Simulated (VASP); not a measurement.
# Mn (space group Im-3m): computed properties

These are PBEsol GGA, VASP's PBE PAW potentials (set 64) (plane waves; VASP 6.6.1) values and carry that method's errors.

```json
{
 "space_group": "Im-3m (229)",
 "cell": "a = 2.747 Å, b = 2.747 Å, c = 2.747 Å, α = 90.00°, β = 90.00°, γ = 90.00°",
 "volume_per_atom": "10.36 Å³/atom",
 "band gap (over mesh and band path)": "none (metal, semimetal or under 0.01 eV)",
 "cell_moment": "-0.67 μB",
 "hill_bulk_modulus": "311 GPa",
 "hill_shear_modulus": "85.7 GPa",
 "Poisson's ratio": "0.374",
 "density": "8.80 g/cm³",
 "C11": "359 GPa",
 "C12": "287 GPa",
 "C44": "152 GPa"
}
```

```cif
data_Mn
_chemical_formula_sum 'Mn1'
_space_group_name_H-M_alt 'P 1'
_space_group_IT_number 1
_cell_length_a 2.37871
_cell_length_b 2.37871
_cell_length_c 2.37871
_cell_angle_alpha 109.471
_cell_angle_beta 109.471
_cell_angle_gamma 109.471
loop_
_space_group_symop_operation_xyz
  'x, y, z'
loop_
_atom_site_label
_atom_site_type_symbol
_atom_site_fract_x
_atom_site_fract_y
_atom_site_fract_z
_atom_site_occupancy
Mn1 Mn 0.00000 0.00000 0.00000 1
```
Starting moments (μB, in the order of the record's atoms Mn): -0.4.

Finite-difference elastic constants of metals are sensitive to mesh and smearing; shear constants can be off by tens of GPa.

The structure comes from a measured Mn entry (Im-3m) of the Crystallography Open Database, whose conditions weren't checked. It was relaxed first, which changed the volume by -29 %. Symmetry was kept, so distortions that lower it aren't found.
